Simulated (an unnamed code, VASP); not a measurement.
**InTe in two plane-wave programs**

Wanted: the spread between two codes on one cell, functional and k mesh. The cell is taken from a series of runs on this material, whose earlier steps may have relaxed, scaled, displaced or heated it; both programs get it as it stands.

Main program and level: unnamed code; plane waves, with VASP 6.6.1 beside it; PBE.

**1. The starting structure**

The cell holds 4 atoms: 2 In and 2 Te. Its edges and angles: a = 4.427 Å, b = 4.427 Å, c = 34.500 Å, α = 90.0°, β = 90.0°, γ = 120.0°. Vacuum lies along c.

**2. VASP: zone-centre phonons, PBE**

Second derivatives magnify differences that forces hide, and they need a tight electronic threshold.

Lines of VASP's logs that name or quote its potential files are left out.

The input, INCAR:

```
SYSTEM = InTe
PREC = Accurate
ENCUT = 500
EDIFF = 1E-08
NELM = 120
ISMEAR = 0
SIGMA = 0.01
LREAL = .FALSE.
ALGO = Normal
GGA = PE
NBANDS = 25
LORBIT = 11
LWAVE = .FALSE.
LCHARG = .FALSE.
ISIF = 2
IBRION = 8
LASPH = .TRUE.
GGA_COMPAT = .FALSE.
EFERMI = MIDGAP
NELMDL = -8
KPAR = 2
```

The input, POSCAR:

```
InTe
1.0
    4.4270717355      0.0000000000      0.0000000000
   -2.2135358677      3.8339565873      0.0000000000
    0.0000000000      0.0000000000     34.5000080000
In Te
2 2
Direct
    0.3333333333      0.6666666667      0.3597941807
    0.3333333333      0.6666666667      0.2778868308
    0.6666666666      0.3333333334      0.3992073171
    0.6666666666      0.3333333334      0.2384736944
```

The input, KPOINTS:

```
Automatic mesh
0
Gamma
9 9 1
0 0 0
```

The projector-augmented-wave data sets are In_d and Te (PBE family, release 64).

Run with:

```bash
$ mpirun -np 2 vasp_std
```

Numbers of over 12 decimals in the logs are rounded to 6 here.

Log:

```text
[banner, memory and clock lines left out]
running    2 mpi-ranks, on    1 nodes
 distrk:  each k-point on    1 cores,    2 groups
 distr:  one band on    1 cores,    1 groups

 POSCAR found type information on POSCAR InTe
 POSCAR found :  2 types and       4 ions
 LDA part: xc-table for (Slater+PW92), standard interpolation
 POSCAR, INCAR and KPOINTS ok, starting setup
 FFT: planning ... GRIDC
 FFT: planning ... GRID_SOFT
 FFT: planning ... GRID
 WAVECAR not read
 entering main loop
       N       E                     dE             d eps       ncg     rms          rms(c)
DAV:   1     0.273681844279E+03    0.27368E+03   -0.13696E+04   680   0.107E+03
DAV:   2     0.127997577930E+02   -0.26088E+03   -0.25678E+03   715   0.270E+02
DAV:   3    -0.120098294803E+02   -0.24810E+02   -0.24717E+02   775   0.107E+02
DAV:   4    -0.129365190010E+02   -0.92669E+00   -0.92609E+00   802   0.252E+01
DAV:   5    -0.129578358575E+02   -0.21317E-01   -0.21316E-01   950   0.357E+00
DAV:   6    -0.129585308688E+02   -0.69501E-03   -0.69501E-03   920   0.512E-01
DAV:   7    -0.129585559790E+02   -0.25110E-04   -0.25110E-04   966   0.945E-02
DAV:   8    -0.129585571845E+02   -0.12055E-05   -0.12053E-05   920   0.183E-02    0.684E+00
DAV:   9    -0.127721313502E+02    0.18643E+00   -0.41127E-01   784   0.760E+00    0.446E+00
DAV:  10    -0.127630251162E+02    0.91062E-02   -0.30555E-01   840   0.384E+00    0.946E-01
DAV:  11    -0.127572588392E+02    0.57663E-02   -0.28512E-02   751   0.182E+00    0.701E-01
DAV:  12    -0.127576714344E+02   -0.41260E-03   -0.41580E-03   789   0.370E-01    0.227E-01
DAV:  13    -0.127579767739E+02   -0.30534E-03   -0.41415E-04   792   0.124E-01    0.568E-02
DAV:  14    -0.127581149495E+02   -0.13818E-03   -0.15997E-04   660   0.614E-02    0.270E-02
[...]
DAV:  23    -0.127583962963E+02   -0.18390E-05   -0.19634E-08   571   0.454E-04    0.622E-04
DAV:  24    -0.127583968618E+02   -0.56550E-06   -0.21279E-08   546   0.447E-04    0.242E-04
DAV:  25    -0.127583974591E+02   -0.59731E-06   -0.47631E-09   505   0.256E-04    0.138E-04
DAV:  26    -0.127583977680E+02   -0.30884E-06   -0.43035E-10   497   0.157E-04    0.160E-04
DAV:  27    -0.127583979111E+02   -0.14308E-06    0.14226E-09   489   0.104E-04    0.147E-05
DAV:  28    -0.127583979553E+02   -0.44222E-07    0.26133E-09   516   0.795E-05    0.587E-05
DAV:  29    -0.127583979780E+02   -0.22742E-07    0.28336E-09   460   0.544E-05    0.278E-05
DAV:  30    -0.127583979842E+02   -0.61818E-08    0.29284E-09   460   0.434E-05
   1 F= -.12758398E+02 E0= -.12758398E+02  d E =0.000000E+00
 Linear response reoptimize wavefunctions to high precision
DAV:   1    -0.127583979858E+02   -0.16225E-08    0.29025E-09   451   0.211E-05
DAV:   2    -0.127583979857E+02    0.15643E-09    0.29208E-09   366   0.134E-05
DAV:   3    -0.127583979860E+02   -0.28376E-09    0.29156E-09   347   0.846E-06
 Linear response DOF=           4
 Linear response progress:
  Degree of freedom:   1/  4
       N       E                     dE             d eps       ncg     rms          rms(c)
RMM:   1    -0.232224852559E+00   -0.23222E+00   -0.13489E-01  2965   0.409E+00
RMM:   2    -0.234616639915E+00   -0.23918E-02   -0.14879E-02  3386   0.872E-01    0.937E-02
RMM:   3    -0.234640611515E+00   -0.23972E-04   -0.18482E-03  3720   0.283E-01    0.425E-02
RMM:   4    -0.234497406021E+00    0.14321E-03   -0.15402E-04  3853   0.978E-02    0.270E-02
RMM:   5    -0.234466268507E+00    0.31138E-04   -0.25860E-05  3768   0.361E-02    0.568E-03
RMM:   6    -0.234450844289E+00    0.15424E-04    0.82618E-06  3977   0.141E-02    0.170E-03
RMM:   7    -0.234450064409E+00    0.77988E-06    0.11482E-06  3979   0.512E-03    0.663E-04
RMM:   8    -0.234448294907E+00    0.17695E-05    0.10622E-06  4087   0.235E-03    0.201E-04
RMM:   9    -0.234448330850E+00   -0.35943E-07   -0.39642E-07  4368   0.104E-03    0.189E-04
RMM:  10    -0.234448236348E+00    0.94503E-07   -0.83431E-08  4163   0.553E-04    0.800E-05
RMM:  11    -0.234448372973E+00   -0.13662E-06    0.43080E-07  4157   0.327E-04    0.867E-05
RMM:  12    -0.234448380979E+00   -0.80068E-08    0.16942E-07  4386   0.195E-04    0.130E-04
RMM:  13    -0.234448469122E+00   -0.88142E-07    0.83476E-09  4139   0.132E-04    0.886E-05
RMM:  14    -0.234448457601E+00    0.11520E-07    0.52222E-08  4157   0.942E-05    0.670E-05
RMM:  15    -0.234448450882E+00    0.67196E-08    0.20726E-08  3638   0.722E-05    0.672E-05
 first order change of Fermi-energy  -0.48454E-06
 force on displaced ion       1 direction 1 :  -3.872   0.000   0.000
 Linear response progress:
  Degree of freedom:   2/  4
       N       E                     dE             d eps       ncg     rms          rms(c)
RMM:   1    -0.246984459772E+00   -0.24698E+00   -0.13101E-01   856   0.419E+00
RMM:   2    -0.249729082339E+00   -0.27446E-02   -0.21390E-02   959   0.100E+00    0.121E-01
RMM:   3    -0.249555127591E+00    0.17395E-03   -0.26052E-03  1110   0.360E-01    0.553E-02
RMM:   4    -0.249323144890E+00    0.23198E-03   -0.27977E-04  1108   0.112E-01    0.357E-02
RMM:   5    -0.249180357539E+00    0.14279E-03   -0.43428E-05  1070   0.479E-02    0.105E-02
RMM:   6    -0.249156846093E+00    0.23511E-04   -0.13165E-05  1137   0.209E-02    0.527E-03
RMM:   7    -0.249162989974E+00   -0.61439E-05   -0.34707E-07  1130   0.826E-03    0.502E-03
RMM:   8    -0.249166736680E+00   -0.37467E-05    0.68786E-07  1180   0.311E-03    0.493E-03
RMM:   9    -0.249169462315E+00   -0.27256E-05    0.77756E-07  1104   0.153E-03    0.304E-03
RMM:  10    -0.249178826875E+00   -0.93646E-05    0.71199E-07  1055   0.181E-03    0.378E-03
RMM:  11    -0.249176829848E+00    0.19970E-05   -0.37465E-07  1146   0.860E-04    0.116E-03
RMM:  12    -0.249177632891E+00   -0.80304E-06   -0.31799E-09  1210   0.395E-04    0.173E-03
RMM:  13    -0.249176008451E+00    0.16244E-05   -0.24877E-07  1008   0.432E-04    0.291E-04
RMM:  14    -0.249173775779E+00    0.22327E-05    0.16057E-08  1056   0.553E-04    0.198E-03
RMM:  15    -0.249174626067E+00   -0.85029E-06    0.12181E-07  1002   0.288E-04    0.106E-03
RMM:  16    -0.249176005626E+00   -0.13796E-05    0.22041E-07  1015   0.276E-04    0.225E-04
RMM:  17    -0.249176120451E+00   -0.11482E-06    0.23911E-07  1152   0.142E-04    0.241E-04
RMM:  18    -0.249175904803E+00    0.21565E-06    0.13983E-08  1056   0.131E-04    0.332E-05
RMM:  19    -0.249175879892E+00    0.24911E-07    0.79669E-08  1155   0.839E-05    0.275E-05
RMM:  20    -0.249175847772E+00    0.32120E-07    0.28124E-08  1169   0.785E-05    0.216E-05
RMM:  21    -0.249175825668E+00    0.22103E-07    0.18879E-08  1174   0.621E-05    0.158E-05
RMM:  22    -0.249175860118E+00   -0.34450E-07    0.12349E-08  1161   0.565E-05    0.582E-06
RMM:  23    -0.249175869398E+00   -0.92807E-08    0.19134E-08  1142   0.523E-05    0.426E-06
 first order change of Fermi-energy   0.21838E+00
 force on displaced ion       1 direction 3 :  -0.000   0.000  -9.300
 Linear response progress:
  Degree of freedom:   3/  4
       N       E                     dE             d eps       ncg     rms          rms(c)
RMM:   1    -0.473734320003E-01   -0.47373E-01    0.58418E-02  3943   0.101E+00
RMM:   2    -0.455940937133E-01    0.17793E-02    0.63529E-04  3388   0.400E-01    0.928E-02
RMM:   3    -0.461841806126E-01   -0.59009E-03   -0.12124E-03  3901   0.147E-01    0.427E-02
RMM:   4    -0.462856740118E-01   -0.10149E-03   -0.10318E-04  3849   0.557E-02    0.274E-02
RMM:   5    -0.463446062448E-01   -0.58932E-04   -0.13768E-05  3800   0.220E-02    0.692E-03
RMM:   6    -0.463467464465E-01   -0.21402E-05   -0.71785E-07  3873   0.750E-03    0.329E-03
RMM:   7    -0.463430365835E-01    0.37099E-05   -0.64900E-08  3676   0.319E-03    0.628E-04
RMM:   8    -0.463447231731E-01   -0.16866E-05   -0.34894E-07  3943   0.112E-03    0.569E-04
RMM:   9    -0.463448679374E-01   -0.14476E-06    0.76439E-07  4336   0.416E-04    0.586E-04
RMM:  10    -0.463448035927E-01    0.64345E-07    0.12182E-07  3800   0.191E-04    0.362E-04
RMM:  11    -0.463450718177E-01   -0.26823E-06   -0.24381E-09  3209   0.173E-04    0.162E-04
RMM:  12    -0.463450755721E-01   -0.37544E-08   -0.16848E-08  4114   0.825E-05    0.632E-05
 first order change of Fermi-energy   0.96758E-05
 force on displaced ion       3 direction 1 :  -3.986  -0.001  -0.000
 Linear response progress:
  Degree of freedom:   4/  4
       N       E                     dE             d eps       ncg     rms          rms(c)
RMM:   1    -0.705120071364E-01   -0.70512E-01    0.65454E-02  1140   0.100E+00
RMM:   2    -0.693784077286E-01    0.11336E-02   -0.14643E-04   947   0.384E-01    0.924E-02
RMM:   3    -0.694615565630E-01   -0.83149E-04   -0.54700E-04  1104   0.167E-01    0.476E-02
RMM:   4    -0.694680621566E-01   -0.65056E-05   -0.67725E-05  1142   0.507E-02    0.363E-02
RMM:   5    -0.694163392955E-01    0.51723E-04   -0.46856E-05  1098   0.306E-02    0.761E-03
RMM:   6    -0.694099353823E-01    0.64039E-05   -0.14254E-05  1108   0.104E-02    0.759E-03
RMM:   7    -0.694077893029E-01    0.21461E-05   -0.13259E-06  1129   0.350E-03    0.598E-03
RMM:   8    -0.694072124924E-01    0.57681E-06   -0.67613E-07  1036   0.162E-03    0.368E-03
RMM:   9    -0.694067164248E-01    0.49607E-06   -0.45307E-07  1106   0.164E-03    0.210E-03
RMM:  10    -0.694062639460E-01    0.45248E-06   -0.77832E-07  1062   0.641E-04    0.526E-04
RMM:  11    -0.694068192359E-01   -0.55529E-06   -0.45572E-07  1106   0.327E-04    0.588E-04
RMM:  12    -0.694089705198E-01   -0.21513E-05   -0.21721E-07  1152   0.697E-04    0.527E-04
RMM:  13    -0.694091907565E-01   -0.22024E-06   -0.31870E-07  1022   0.215E-04    0.467E-04
RMM:  14    -0.694099979262E-01   -0.80717E-06   -0.23247E-07  1017   0.344E-04    0.174E-04
[...]
RMM:  23    -0.694099216700E-01   -0.27922E-08    0.13811E-07  1066   0.450E-05    0.145E-06
RMM:  24    -0.694099208741E-01    0.79590E-09    0.15345E-07  1021   0.440E-05    0.125E-06
RMM:  25    -0.694099197257E-01    0.11483E-08    0.15787E-07   942   0.434E-05    0.817E-07
RMM:  26    -0.694099201769E-01   -0.45124E-09    0.15996E-07   927   0.434E-05    0.547E-07
RMM:  27    -0.694099206541E-01   -0.47720E-09    0.15289E-07   806   0.431E-05    0.215E-07
RMM:  28    -0.694099206866E-01   -0.32458E-10    0.15203E-07   734   0.430E-05    0.148E-07
RMM:  29    -0.694099208274E-01   -0.14082E-09    0.14886E-07   691   0.430E-05    0.107E-07
RMM:  30    -0.694099207309E-01    0.96482E-10    0.15055E-07   675   0.430E-05    0.505E-08
 first order change of Fermi-energy  -0.23889E+00
 force on displaced ion       3 direction 3 :  -0.000  -0.000  -4.924
 Linear response finished
```

Parts of OUTCAR (step 2):

```text
ion  position               nearest neighbor table
   1  0.333  0.667  0.360-   2 2.83   3 2.90   3 2.90   3 2.90
   2  0.333  0.667  0.278-   1 2.83   4 2.90   4 2.90   4 2.90
   3  0.667  0.333  0.399-   1 2.90   1 2.90   1 2.90
   4  0.667  0.333  0.238-   2 2.90   2 2.90   2 2.90

  LATTYP: Found a hexagonal cell.
 ALAT       =     4.4270717355
 C/A-ratio  =     7.7929633991

 Subroutine GETGRP returns: Found 12 space group operations
 (whereof  6 operations were pure point group operations)

The static configuration has the point symmetry C_3v.
 The point group associated with its full space group is D_3h.

 Found     12 irreducible k-points:

   k-points           NKPTS =     12   k-points in BZ     NKDIM =     12   number of bands    NBANDS=     25

   dimension x,y,z NGX =    32 NGY =   32 NGZ =  252
   dimension x,y,z NGXF=    64 NGYF=   64 NGZF=  504

   ENCUT  =  500.0 eV  36.75 Ry    6.06 a.u.   8.07  8.07 62.90*2*pi/ulx,y,z

   NELECT =      38.0000    total number of electrons

 k-points in reciprocal lattice and weights: Automatic mesh
   0.00000000  0.00000000  0.00000000       0.012
   0.11111111  0.00000000  0.00000000       0.074
   0.22222222  0.00000000  0.00000000       0.074
   0.33333333  0.00000000  0.00000000       0.074
   0.44444444  0.00000000  0.00000000       0.074
   0.11111111  0.11111111  0.00000000       0.074
   0.22222222  0.11111111  0.00000000       0.148
   0.33333333  0.11111111  0.00000000       0.148
   0.44444444  0.11111111  0.00000000       0.074
   0.22222222  0.22222222  0.00000000       0.074
   0.33333333  0.22222222  0.00000000       0.148
   0.33333333  0.33333333  0.00000000       0.025

 average (electrostatic) potential at core
       1-103.8839       2-103.8839       3 -96.7289       4 -96.7289

  Total       -0.5190686     -0.5190686      0.0140553     -0.0000000      0.0000000      0.0000000
  in kB       -1.4202093     -1.4202093      0.0384562     -0.0000000      0.0000000      0.0000000
  external PRESSURE =      -0.9339875 kB  Pullay stress =       0.0000000 kB

  energy-cutoff  :      500.00
  volume of cell :      585.58
      direct lattice vectors                 reciprocal lattice vectors
     4.427071736  0.000000000  0.000000000     0.225882945  0.130413579  0.000000000
    -2.213535868  3.833956587  0.000000000     0.000000000  0.260827158  0.000000000
     0.000000000  0.000000000 34.500008000     0.000000000  0.000000000  0.028985501

 POSITION                                       TOTAL-FORCE (eV/Angst)
 -----------------------------------------------------------------------------------
     -0.00000      2.55597     12.41290        -0.000000     -0.000000     -0.010192
     -0.00000      2.55597      9.58710         0.000000     -0.000000      0.010192
      2.21354      1.27799     13.77266         0.000000      0.000000      0.011582
      2.21354      1.27799      8.22734        -0.000000      0.000000     -0.011582
 -----------------------------------------------------------------------------------
    total drift:                                0.000001     -0.000001      0.000017

 Eigenvectors and eigenvalues of the dynamical matrix
 ----------------------------------------------------

   1 f  =    5.735744 THz    36.038740 2PiTHz  191.323814 cm-1    23.721119 meV
             X         Y         Z           dx          dy          dz
     -0.000000  2.555971 12.412902     0.000000   -0.000000   -0.655375
     -0.000000  2.555971  9.587098     0.000000   -0.000000    0.655375
      2.213536  1.277986 13.772656    -0.000000    0.000000    0.265487
      2.213536  1.277986  8.227344    -0.000000    0.000000   -0.265487

   2 f  =    4.474426 THz    28.113647 2PiTHz  149.250784 cm-1    18.504730 meV
             X         Y         Z           dx          dy          dz
     -0.000000  2.555971 12.412902     0.000000    0.000000   -0.513254
     -0.000000  2.555971  9.587098     0.000000    0.000000   -0.513254
      2.213536  1.277986 13.772656    -0.000000   -0.000000    0.486385
      2.213536  1.277986  8.227344    -0.000000   -0.000000    0.486385

   3 f  =    3.995231 THz    25.102777 2PiTHz  133.266562 cm-1    16.522940 meV
             X         Y         Z           dx          dy          dz
     -0.000000  2.555971 12.412902     0.422767    0.291274    0.000000
     -0.000000  2.555971  9.587098     0.422767    0.291274    0.000000
      2.213536  1.277986 13.772656    -0.400406   -0.275867   -0.000000
      2.213536  1.277986  8.227344    -0.400406   -0.275867   -0.000000

   4 f  =    3.995231 THz    25.102777 2PiTHz  133.266562 cm-1    16.522940 meV
             X         Y         Z           dx          dy          dz
     -0.000000  2.555971 12.412902    -0.291274    0.422767    0.000000
     -0.000000  2.555971  9.587098    -0.291274    0.422767    0.000000
      2.213536  1.277986 13.772656     0.275867   -0.400406   -0.000000
      2.213536  1.277986  8.227344     0.275867   -0.400406   -0.000000

   5 f  =    3.859813 THz    24.251920 2PiTHz  128.749503 cm-1    15.962897 meV
             X         Y         Z           dx          dy          dz
     -0.000000  2.555971 12.412902     0.416859    0.287201   -0.000000
     -0.000000  2.555971  9.587098    -0.416859   -0.287201   -0.000000
      2.213536  1.277986 13.772656    -0.406555   -0.280102    0.000000
      2.213536  1.277986  8.227344     0.406555    0.280102    0.000000

   6 f  =    3.859813 THz    24.251920 2PiTHz  128.749503 cm-1    15.962897 meV
             X         Y         Z           dx          dy          dz
     -0.000000  2.555971 12.412902    -0.287201    0.416859   -0.000000
     -0.000000  2.555971  9.587098     0.287201   -0.416859   -0.000000
      2.213536  1.277986 13.772656     0.280102   -0.406555    0.000000
      2.213536  1.277986  8.227344    -0.280102    0.406555    0.000000

   7 f  =    2.351996 THz    14.778029 2PiTHz   78.454152 cm-1     9.727071 meV
             X         Y         Z           dx          dy          dz
     -0.000000  2.555971 12.412902    -0.000000   -0.000000    0.265487
     -0.000000  2.555971  9.587098    -0.000000   -0.000000   -0.265487
      2.213536  1.277986 13.772656     0.000000    0.000000    0.655375
      2.213536  1.277986  8.227344    -0.000000   -0.000000   -0.655375

   8 f  =    0.944671 THz     5.935542 2PiTHz   31.510828 cm-1     3.906843 meV
             X         Y         Z           dx          dy          dz
     -0.000000  2.555971 12.412902    -0.406576   -0.280071    0.000000
     -0.000000  2.555971  9.587098     0.406576    0.280071    0.000000
      2.213536  1.277986 13.772656    -0.416881   -0.287169    0.000000
      2.213536  1.277986  8.227344     0.416881    0.287169    0.000000

   9 f  =    0.944671 THz     5.935542 2PiTHz   31.510828 cm-1     3.906843 meV
             X         Y         Z           dx          dy          dz
     -0.000000  2.555971 12.412902    -0.280071    0.406576   -0.000000
     -0.000000  2.555971  9.587098     0.280071   -0.406576   -0.000000
      2.213536  1.277986 13.772656    -0.287169    0.416881   -0.000000
      2.213536  1.277986  8.227344     0.287169   -0.416881   -0.000000

  10 f/i=    0.002240 THz     0.014075 2PiTHz    0.074724 cm-1     0.009265 meV
             X         Y         Z           dx          dy          dz
     -0.000000  2.555971 12.412902     0.000000   -0.000000   -0.486385
     -0.000000  2.555971  9.587098     0.000000   -0.000000   -0.486385
      2.213536  1.277986 13.772656     0.000000   -0.000000   -0.513254
      2.213536  1.277986  8.227344     0.000000   -0.000000   -0.513254

  11 f/i=    0.003143 THz     0.019748 2PiTHz    0.104840 cm-1     0.012999 meV
             X         Y         Z           dx          dy          dz
     -0.000000  2.555971 12.412902     0.421149   -0.243025    0.000000
     -0.000000  2.555971  9.587098     0.421149   -0.243025    0.000000
      2.213536  1.277986 13.772656     0.444669   -0.256597    0.000000
      2.213536  1.277986  8.227344     0.444669   -0.256597    0.000000

  12 f/i=    0.003143 THz     0.019748 2PiTHz    0.104840 cm-1     0.012999 meV
             X         Y         Z           dx          dy          dz
     -0.000000  2.555971 12.412902    -0.243025   -0.421149    0.000000
     -0.000000  2.555971  9.587098    -0.243025   -0.421149    0.000000
      2.213536  1.277986 13.772656    -0.256597   -0.444669    0.000000
      2.213536  1.277986  8.227344    -0.256597   -0.444669    0.000000

 ELASTIC MODULI CONTR FROM IONIC RELAXATION (kBar)
 Direction    XX          YY          ZZ          XY          YZ          ZX
 --------------------------------------------------------------------------------
 XX         -52.5182    -24.1467    -39.2380     -0.0000      0.0000      0.0000
 YY         -24.1467    -52.5182    -39.2380     -0.0000     -0.0000      0.0000
 ZZ         -39.2380    -39.2380   -151.9978     -0.0000     -0.0000      0.0000
 XY          -0.0000     -0.0000     -0.0000    -14.1858      0.0000      0.0000
 YZ           0.0000     -0.0000     -0.0000      0.0000    -39.8441     -0.0000
 ZX           0.0000      0.0000      0.0000      0.0000     -0.0000    -78.3440
 --------------------------------------------------------------------------------
```

[end of part 1 of 2]

[Lines on the potential files, build, host, timing and source positions are cut from VASP's logs without a mark.]

[Logs are printed without paths, hosts, clocks, repeated set-up lines and the standing remarks that a program may print on its own settings, such as how far it seeks lower states.]

[Hosts, paths, dates, database ids (printed as entryN), source tags and the programs' standing remarks are cut or masked in the printed files.]

[VASP runs that did not converge can be left out without a line of their own.]
